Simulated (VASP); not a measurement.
All values below come from LDA (Ceperley-Alder, Perdew-Zunger), VASP's LDA PAW potentials (set 64) (plane waves; VASP).

Input for VASP

**KPOINTS**
```
k-points along high-symmetry lines
10
Line-mode
Reciprocal
  0.000000   0.000000   0.000000 ! GAMMA
  0.000000   0.500000   0.000000 ! M

  0.000000   0.500000   0.000000 ! M
 -0.333333   0.666667   0.000000 ! K

 -0.333333   0.666667   0.000000 ! K
  0.000000   0.000000   0.000000 ! GAMMA

  0.000000   0.000000   0.000000 ! GAMMA
  0.000000   0.000000   0.500000 ! A

  0.000000   0.000000   0.500000 ! A
  0.000000   0.500000   0.500000 ! L

  0.000000   0.500000   0.500000 ! L
 -0.333333   0.666667   0.500000 ! H

 -0.333333   0.666667   0.500000 ! H
  0.000000   0.000000   0.500000 ! A

  0.000000   0.500000   0.500000 ! L
  0.000000   0.500000   0.000000 ! M

 -0.333333   0.666667   0.500000 ! H
 -0.333333   0.666667   0.000000 ! K
```

INCAR:
```
# general
SYSTEM  = Ti4AlN3
PREC    = Accurate
ENCUT   = 520
LREAL   = Auto
LASPH   = T
ICHARG  = 11

# electronic loop
EDIFF   = 1E-7
NELM    = 100
ALGO    = Normal
LMAXMIX = 4

# smearing
ISMEAR  = 0
SIGMA   = 0.05

# output
LWAVE   = F
LCHARG  = F
LORBIT  = 11
```

### POSCAR
```
Ti4AlN3
1
    1.4715784096    -2.5488486621    -0.0000000000
    1.4715784096     2.5488486621    -0.0000000000
    0.0000000000     0.0000000000    23.0622849359
Ti Al N
8 2 6
Direct
  0.0000000000   0.0000000000   0.1541700106
  0.0000000000   0.0000000000   0.6541700106
  0.0000000000   0.0000000000   0.8458299894
  0.0000000000   0.0000000000   0.3458299894
  0.3333330000   0.6666670000   0.0537469956
  0.6666670000   0.3333330000   0.5537469956
  0.6666670000   0.3333330000   0.9462530044
  0.3333330000   0.6666670000   0.4462530044
  0.3333330000   0.6666670000   0.2500000000
  0.6666670000   0.3333330000   0.7500000000
  0.0000000000   0.0000000000   0.0000000000
  0.0000000000   0.0000000000   0.5000000000
  0.3333330000   0.6666670000   0.6056571046
  0.6666670000   0.3333330000   0.1056571046
  0.6666670000   0.3333330000   0.3943428954
  0.3333330000   0.6666670000   0.8943428954
```

POTCAR, in this order: Ti_sv Al N (LDA.64 set). Program: vasp_std. Read from the step before: CHGCAR.

The resulting files:

**OSZICAR**
```
       N       E                     dE             d eps       ncg     rms          rms(c)
DAV:   1     0.193664023576E+04    0.19366E+04   -0.64663E+04 14228   0.208E+03
DAV:   2     0.187635344800E+03   -0.17490E+04   -0.17071E+04 14220   0.646E+02
DAV:   3    -0.116201441347E+03   -0.30384E+03   -0.29225E+03 20170   0.220E+02
DAV:   4    -0.153985265563E+03   -0.37784E+02   -0.37300E+02 20464   0.719E+01
DAV:   5    -0.156792669771E+03   -0.28074E+01   -0.27926E+01 22384   0.168E+01
DAV:   6    -0.156872491252E+03   -0.79821E-01   -0.79536E-01 20345   0.329E+00
DAV:   7    -0.156875193760E+03   -0.27025E-02   -0.26980E-02 22496   0.530E-01
DAV:   8    -0.156875305340E+03   -0.11158E-03   -0.11144E-03 20392   0.938E-02
DAV:   9    -0.156875310955E+03   -0.56151E-05   -0.56100E-05 21608   0.169E-02
DAV:  10    -0.156875311434E+03   -0.47894E-06   -0.47879E-06 16664   0.344E-03
DAV:  11    -0.156875311457E+03   -0.22481E-07   -0.22436E-07 12040   0.862E-04
   1 F= -.15687531E+03 E0= -.15687474E+03  d E =-.114755E-02
```

**OUTCAR**
```
 val. band max:       10.3753334921   @ k =  -0.0741   0.1481   0.0000

 cond. band min:      10.4185691693   @ k =   0.0000   0.1111   0.0000



 k-point     1 :       0.0000    0.0000    0.0000
  band No.  band energies     occupation
      1     -46.5544      2.00000
      2     -46.5544      2.00000
      3     -46.5030      2.00000
      4     -46.5030      2.00000
      5     -45.7655      2.00000
      6     -45.7654      2.00000
      7     -45.7653      2.00000
      8     -45.7652      2.00000
      9     -23.5323      2.00000
     10     -23.5321      2.00000
     11     -23.2163      2.00000
     12     -23.2159      2.00000
     13     -22.9548      2.00000
     14     -22.9548      2.00000
     15     -22.9548      2.00000
     16     -22.9548      2.00000
     17     -22.9291      2.00000
     18     -22.9291      2.00000
     19     -22.9291      2.00000
     20     -22.9291      2.00000
     21     -22.4834      2.00000
     22     -22.4795      2.00000
     23     -22.4487      2.00000
     24     -22.4450      2.00000
     25     -22.1729      2.00000
     26     -22.1729      2.00000
     27     -22.1728      2.00000
     28     -22.1728      2.00000
     29     -22.1728      2.00000
     30     -22.1728      2.00000
     31     -22.1727      2.00000
     32     -22.1727      2.00000
     33      -6.2877      2.00000
     34      -6.2850      2.00000
     35      -5.4806      2.00000
     36      -5.4735      2.00000
     37      -4.4200      2.00000
     38      -4.4144      2.00000
     39       1.8169      2.00000
     40       1.9590      2.00000
     41       2.5845      2.00000
     42       2.9546      2.00000
     43       3.9177      2.00000
     44       4.3418      2.00000
     45       5.0634      2.00000
     46       5.0634      2.00000
     47       5.0636      2.00000
     48       5.0636      2.00000
     49       5.7414      2.00000
     50       5.7414      2.00000
     51       5.7420      2.00000
     52       5.7420      2.00000
...
```

The density is held fixed in this step, so its total energy and stress have no physical meaning.

The compound is Ti4AlN3 in the sg194 structure. It was relaxed first.
